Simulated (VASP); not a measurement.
# P2F in VASP: a series of runs

One slab, P2F, is run at these levels: PBE+D3(BJ); tasks: single point.

Everything below comes from runs of VASP 6.6.1. Logs are shortened: lines on timing, memory, paths and dates and some standing lists are left out, and cuts for length are marked.

## 1. The cell of the first run

The cell holds a slab with vacuum, 3 atoms: a = 3.254 Å, b = 3.254 Å, c = 16.745 Å, α = 90.00°, β = 90.00°, γ = 120.00°.

The cell was built by a generator and needn't be a form met in nature.

## 2. Single point, PBE+D3(BJ), collinear spin, typed start (F over (2/6, 1/6) of the surface cell, its height relaxed)

Contents of INCAR:

```
ALGO = Normal
DIPOL = 0.5 0.5 0.317
EDIFF = 1E-7
ENCUT = 520
GGA = PE
IDIPOL = 3
ISIF = 2
ISMEAR = 0
ISPIN = 2
IVDW = 12
LASPH = True
LCHARG = False
LDIPOL = True
LORBIT = 11
LREAL = False
LWAVE = False
MAGMOM = 0 0 1
NBANDS = 20
NELM = 150
PREC = Accurate
SIGMA = 0.05
```

Contents of KPOINTS:

```
k-points
0
Gamma
  9 9 1
```

Contents of POSCAR:

```
P2F
1.0
    3.2540552129      0.0000000000      0.0000000000
   -1.6270276064      2.8180944797      0.0000000000
    0.0000000000      0.0000000000     16.7452459544
P F
2 1
Direct
    0.3333333333      0.6666666667      0.3132379165
    0.6666666667      0.3333333333      0.2388737682
    0.6666666667      0.8333333333      0.3986976829
```

Potentials or basis: VASP PAW PBE potentials, release 64 (P, F).

Run with:

```
cat potpaw_PBE.64/P/POTCAR potpaw_PBE.64/F/POTCAR > POTCAR
mpirun -np 1 vasp_std > vasp.out
```

OUTCAR:

```text
EDIFF = 1E-7
   ENCUT = 520
   GGA = PE
   ISIF = 2
   ISMEAR = 0
   ISPIN = 2
   IVDW = 12
   LASPH = True
   LORBIT = 11
   LREAL = False
   NELM = 150
   PREC = Accurate
 IVDW          = 12

 ion  position               nearest neighbor table
   1  0.333  0.667  0.313-   3 1.71   2 2.25   2 2.25   2 2.25
   2  0.667  0.333  0.239-   1 2.25   1 2.25   1 2.25
   3  0.667  0.833  0.399-   1 1.71

  LATTYP: Found a hexagonal cell.
 ALAT       =     3.2540552129
 C/A-ratio  =     5.1459624557

  Lattice vectors:

 A1 = (   3.2540552129,   0.0000000000,   0.0000000000)
 A2 = (  -1.6270276064,   2.8180944797,   0.0000000000)
 A3 = (   0.0000000000,   0.0000000000,  16.7452459544)

Analysis of symmetry for initial positions (statically):
=====================================================================
 Subroutine PRICEL returns:
 Original cell was already a primitive cell.

 Routine SETGRP: Setting up the symmetry group for a
 hexagonal supercell.

 Subroutine GETGRP returns: Found  2 space group operations
 (whereof  2 operations were pure point group operations)
 out of a pool of 24 trial point group operations.

The static configuration has the point symmetry C_1h.

Analysis of symmetry for dynamics (positions and initial velocities):
=====================================================================
 Subroutine PRICEL returns:
 Original cell was already a primitive cell.

 Routine SETGRP: Setting up the symmetry group for a
 hexagonal supercell.

 Subroutine GETGRP returns: Found  2 space group operations
 (whereof  2 operations were pure point group operations)
 out of a pool of 24 trial point group operations.

The dynamic configuration has the point symmetry C_1h.

Analysis of structural, dynamic, and magnetic symmetry:
=====================================================================
 Subroutine PRICEL returns:
 Original cell was already a primitive cell.

 Routine SETGRP: Setting up the symmetry group for a
 hexagonal supercell.

 Subroutine GETGRP returns: Found  2 space group operations
 (whereof  2 operations were pure point group operations)
 out of a pool of 24 trial point group operations.

The overall configuration has the point symmetry C_1h.

 Subroutine INISYM returns: Found  2 space group operations
 (whereof  2 operations are pure point group operations),
 and found     1 'primitive' translations

----------------------------------------------------------------------------------------

                                     Primitive cell

  volume of cell :     153.5578

  direct lattice vectors                    reciprocal lattice vectors
     3.254055213  0.000000000  0.000000000     0.307308861  0.177424853  0.000000000
    -1.627027606  2.818094480  0.000000000     0.000000000  0.354849707  0.000000000
     0.000000000  0.000000000 16.745245954     0.000000000  0.000000000  0.059718442

  length of vectors
     3.254055213  3.254055213 16.745245954     0.354849707  0.354849707  0.059718442

  position of ions in fractional coordinates (direct lattice)
     0.333333333  0.666666667  0.313237917
     0.666666667  0.333333333  0.238873768
     0.666666667  0.833333333  0.398697683

  ion indices of the primitive-cell ions
   primitive index   ion index
                 1           1
                 2           2
                 3           3

----------------------------------------------------------------------------------------

 KPOINTS: k-points

Automatic generation of k-mesh.
 Grid dimensions read from file:
 generate k-points for:    9    9    1

 Generating k-lattice:

  Cartesian coordinates                     Fractional coordinates (reciprocal lattice)
     0.034145429  0.019713873  0.000000000     0.111111111  0.000000000  0.000000000
     0.000000000  0.039427745  0.000000000     0.000000000  0.111111111  0.000000000
     0.000000000  0.000000000  0.059718442     0.000000000  0.000000000  1.000000000

  Length of vectors
     0.039427745  0.039427745  0.059718442

  Shift w.r.t. Gamma in fractional coordinates (k-lattice)
     0.000000000  0.000000000  0.000000000

 Subroutine IBZKPT returns following result:
 ===========================================

 Found     25 irreducible k-points:

 Following reciprocal coordinates:
            Coordinates               Weight
  0.000000  0.000000  0.000000      1.000000
  0.111111 -0.000000  0.000000      2.000000
  0.000000  0.111111  0.000000      4.000000
  0.222222 -0.000000  0.000000      2.000000
  0.000000  0.222222  0.000000      4.000000
  0.333333  0.000000  0.000000      2.000000
[... 16 lines left out ...]
 -0.222222 -0.444444  0.000000      4.000000
  0.444444  0.333333  0.000000      4.000000
   k-points           NKPTS =     25   k-points in BZ     NKDIM =     25   number of bands    NBANDS=     20
   number of dos      NEDOS =    301   number of ions     NIONS =      3
   total plane-waves  NPLWV =  72576
   dimension x,y,z NGX =    24 NGY =   24 NGZ =  126
   dimension x,y,z NGXF=    48 NGYF=   48 NGZF=  252
   ions per type =               2   1
   NGX,Y,Z   is equivalent  to a cutoff of  12.26, 12.26, 12.51 a.u.
   NGXF,Y,Z  is equivalent  to a cutoff of  24.52, 24.52, 25.02 a.u.
 SYSTEM =  unknown system
   PREC   = accura    normal or accurate (medium, high low for compatibility)
   ISTART =      0    job   : 0-new  1-cont  2-samecut
   ICHARG =      2    charge: 1-file 2-atom 10-const
   ISPIN  =      2    spin polarized calculation?
   LNONCOLLINEAR =      F non collinear calculations
   LSORBIT =      F    spin-orbit coupling
   LASPH  =      T    aspherical Exc in radial PAW
   ENCUT  =  520.0 eV  38.22 Ry    6.18 a.u.   6.05  6.05 31.14*2*pi/ulx,y,z
   NELM   =    150;   NELMIN=  2; NELMDL= -5     # of ELM steps
   EDIFF  = 0.1E-06   stopping-criterion for ELM
   LREAL  =      F    real-space projection
   EDIFFG = 0.1E-05   stopping-criterion for IOM
   NSW    =      0    number of steps for IOM
   IBRION =     -1    ionic relax: 0-MD 1-quasi-New 2-CG
   NFREE  =      0    steps in history (QN), initial steepest desc. (CG)
   ISIF   =      2    stress and relaxation
   ISYM   =      2    0-nonsym 1-usesym 2-fastsym
   POTIM  = 0.5000    time-step for ionic-motion
   TEBEG  =    0.0;   TEEND  =   0.0 temperature during run
   PSTRESS=    0.0 pullay stress
   NELECT =      17.0000    total number of electrons
   NUPDOWN=      -1.0000    fix difference up-down
   EMIN   =  10.00;   EMAX   =-10.00  energy-range for DOS
   EFERMI =   0.00;   METHOD = LEGACY
   ISMEAR =     0;   SIGMA  =   0.05  broadening in eV -4-tet -1-fermi 0-gaus
   EFERMI_NEDOS =   21; number of points for ismear=-14 and -15
   IALGO  =     38    algorithm
   IMIX   =      4    mixing-type and parameters
     AMIX     =   0.40;   BMIX     =  1.00
     AMIX_MAG =   1.60;   BMIX_MAG =  1.00
  volume/ion in A,a.u.               =      51.19       345.42
  Fermi-wavevector in a.u.,A,eV,Ry     =   0.786081  1.485477  8.407351  0.617923
  Thomas-Fermi vector in A             =   1.890547
   LORBIT       =     11    0 simple, 1 ext, 2 COOP (PROOUT), +10 PAW based schemes
   GGA     = PE    functional components
   LHFCALC =     F    Hartree Fock is set to
   AEXX    =    0.0000 exact exchange contribution
   IVDW    =    12    specifies the selected vdW correction
   LEPSILON=     F    determine dielectric tensor
   LRPA    =     F    only Hartree local field effects (RPA)
 spin polarized calculation
 Gauss-broadening in eV      SIGMA  =   0.05
  energy-cutoff  :      520.00
  volume of cell :      153.56
 maximum number of plane-waves:      4164
   NGX = 13   NGY = 13   NGZ = 63

 number of electron      17.0000012 magnetization      -0.0000046

 number of electron      17.0000012 magnetization       0.0000001

 dipolmoment           0.000000      0.000000      0.088569 electrons x Angstroem

 Free energy of the ion-electron system (eV)
  ---------------------------------------------------
  ext. energy  EPLUGINS =         0.00000000
  ---------------------------------------------------
  free energy    TOTEN  =       -14.32377443 eV

  energy without entropy =      -14.32288682  energy(sigma->0) =      -14.32333062

 E-fermi :  -2.0066     XC(G=0):  -3.5779

 val. band max:       -2.1355354803   @ k =   0.2222   0.2222   0.0000
 cond. band min:      -1.9534748436   @ k =   0.0000   0.3333   0.0000
 fundamental gap:      0.1820606367
 Fermi energy:        -2.0066192206

 spin component 1

 k-point     1 :       0.0000    0.0000    0.0000
  band No.  band energies     occupation
      1     -26.9911      1.00000
      2     -17.5572      1.00000
      3     -10.9172      1.00000
      4      -7.6493      1.00000
      5      -7.1714      1.00000
      6      -7.0117      1.00000
[... 12 lines left out ...]
     19       7.3756      0.00000
[... 513 lines left out ...]
      4      -9.5906      1.00000
      5      -8.8407      1.00000
      6      -7.9124      1.00000
[... 12 lines left out ...]
     19       9.1148      0.00000
     20       9.5563      0.00000

 [... further k-points ...]

 spin component 2

 k-point     1 :       0.0000    0.0000    0.0000
  band No.  band energies     occupation
      1     -26.9911      1.00000
      2     -17.5572      1.00000
      3     -10.9172      1.00000
      4      -7.6493      1.00000
      5      -7.1714      1.00000
      6      -7.0117      1.00000
[... 12 lines left out ...]
     19       7.3774      0.00000
[... 513 lines left out ...]
      4      -9.5906      1.00000
      5      -8.8407      1.00000
      6      -7.9124      1.00000
[... 12 lines left out ...]
     19       9.1156      0.00000
     20       9.5593      0.00000

 [... further k-points ...]

------------------------ aborting loop because EDIFF is reached ----------------------------------------

 vacuum level on the upper side and lower side of the slab       (xc-potential included)         0.782        -0.898

 Edisp (eV)   -0.52420

 E8    (eV) :    -0.2041

  FORCE on cell =-STRESS in cart. coord.  units (eV):
  Direction    XX          YY          ZZ          XY          YZ          ZX
  --------------------------------------------------------------------------------------
  -------------------------------------------------------------------------------------
  Total       0.97135     0.52331    -0.01845     0.38802     0.49833     0.86313
  in kB      10.13478     5.46003    -0.19250     4.04845     5.19939     9.00560
  external pressure =        5.13 kB  Pullay stress =        0.00 kB

 VOLUME and BASIS-vectors are now :
 -----------------------------------------------------------------------------
  energy-cutoff  :      520.00
  volume of cell :      153.56
      direct lattice vectors                 reciprocal lattice vectors
     3.254055213  0.000000000  0.000000000     0.307308861  0.177424853  0.000000000
    -1.627027606  2.818094480  0.000000000     0.000000000  0.354849707  0.000000000
     0.000000000  0.000000000 16.745245954     0.000000000  0.000000000  0.059718442

 POSITION                                       TOTAL-FORCE (eV/Angst)
 -----------------------------------------------------------------------------------
     -0.00000      1.87873      5.24525         1.382272      0.798055     -0.096652
      1.62703      0.93936      4.00000        -1.062063     -0.613182      0.038074
      0.81351      2.34841      6.67629        -0.320210     -0.184873      0.058578
 -----------------------------------------------------------------------------------
    total drift:                               -0.000010     -0.000004      0.000017

  FREE ENERGIE OF THE ION-ELECTRON SYSTEM (eV)
  ---------------------------------------------------
  free  energy   TOTEN  =       -14.8479780932 eV

  energy  without entropy=      -14.8470904905  energy(sigma->0) =      -14.84753429

 vacuum level on the upper side and lower side of the slab         4.080         2.334

 total charge

# of ion       s       p       d       tot
------------------------------------------
    1        1.095   1.270   0.000   2.364
    2        1.095   1.352   0.000   2.447
    3        1.754   4.310   0.000   6.064
--------------------------------------------------
tot          3.943   6.931   0.000  10.875

 magnetization (x)

# of ion       s       p       d       tot
------------------------------------------
    1        0.000   0.000   0.000   0.000
    2       -0.000   0.000   0.000   0.000
    3       -0.000  -0.000   0.000  -0.000
--------------------------------------------------
tot         -0.000   0.000   0.000   0.000
```

Wall time 4.9 min (1 thread of Intel Xeon Platinum 8375C at 2.90GHz (Ice Lake), shared host); peak memory 0.38 GiB.

What came out:

- Free energy: -14.8480 eV
- Largest force: 1.599 eV/Å
- Band gap on the k mesh: none (metal or under the smearing width)
- Net moment: 0.00 μB per cell
- Valence electrons inside the program's atomic spheres: P 2.36, 2.45; F 6.06
- Dispersion energy per atom: -0.175 eV

Forces in eV/Å, atoms in the order of the input:
```
P    1.382  0.798 -0.097
P   -1.062 -0.613  0.038
F   -0.320 -0.185  0.059
```

[end of part 1 of 2]
